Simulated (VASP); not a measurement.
# Si5I: work function with LDA

Slab: Si5I, a slab with vacuum.

```xyz
12
Lattice="3.8205 0.0000 0.0000 -1.9103 3.3087 0.0000 0.0000 0.0000 32.1776" Properties=species:S:1:pos:R:3 pbc="T T T"
Si    0.0000    0.0000    9.4802
Si    1.9103    1.1029   10.2393
Si    1.9103    1.1029   12.5804
Si    0.0000    2.2058   13.3602
Si    0.0000    2.2058   15.6994
Si    0.0000    0.0000   16.4783
Si    0.0000    0.0000   18.8174
Si    1.9103    1.1029   19.5971
Si    1.9103    1.1029   21.9383
Si    0.0000    2.2058   22.6974
I     0.0000    2.2058   25.1321
I     0.0000    0.0000    7.0455
```

The cell was built by a generator and needn't be a form met in nature.

```json
{
 "Program": "VASP 6.6.1",
 "Task": "work function",
 "Functional": "LDA",
 "Potentials or basis": "VASP PAW LDA potentials, release 64 (Si, I)",
 "Cutoff": "520 eV",
 "k mesh": "8 × 8 × 1",
 "Occupations": "gaussian, width 0.03 eV",
 "Spin": "no spin polarisation",
 "Dipole correction": "yes",
 "Further INCAR settings": "ALGO = Normal; EDIFF = 1e-06"
}
```

```yaml
Largest_force: 0.003 eV/Å
Band_gap_on_the_k_mesh: 0.20 eV, indirect (least direct gap 1.05 eV)
Ionisation_potential_of_the_upper_face: 4.61 eV
```

Forces on the atoms (eV/Å):
```
Si   0.000  0.000  0.000
Si   0.000  0.000  0.001
Si   0.000  0.000 -0.002
Si   0.000  0.000  0.003
Si   0.000  0.000  0.000
Si   0.000  0.000  0.000
Si   0.000  0.000 -0.003
Si   0.000  0.000  0.002
Si   0.000  0.000 -0.001
Si   0.000  0.000  0.000
I    0.000  0.000  0.001
I    0.000  0.000 -0.001
```

Levels at points of the mesh, in eV from the valence-band top:
| k point | band 24 | band 25 | band 26 | band 27 | band 28 | band 29 | band 30 | band 31 |
| --- | --- | --- | --- | --- | --- | --- | --- | --- |
| (0.00, 0.00, 0.00) | -0.03 | -0.03 | 0.00 | 0.00 | 1.07 | 1.20 | 1.39 | 1.73 |
| (0.50, 0.00, 0.00) | -2.07 | -1.93 | -0.94 | -0.91 | 0.20 | 0.46 | 0.59 | 0.91 |

It took 2.1 min on 4 MPI ranks on Intel(R) Xeon(R) Platinum 8375C CPU @ 2.90GHz (Ice Lake), on a shared host, peak memory 0.41 GiB a rank.

Caveat: spin-orbit coupling is left out, which moves the levels of the heavy elements. LDA gaps usually lie below the measured ones, often by a third to a half.
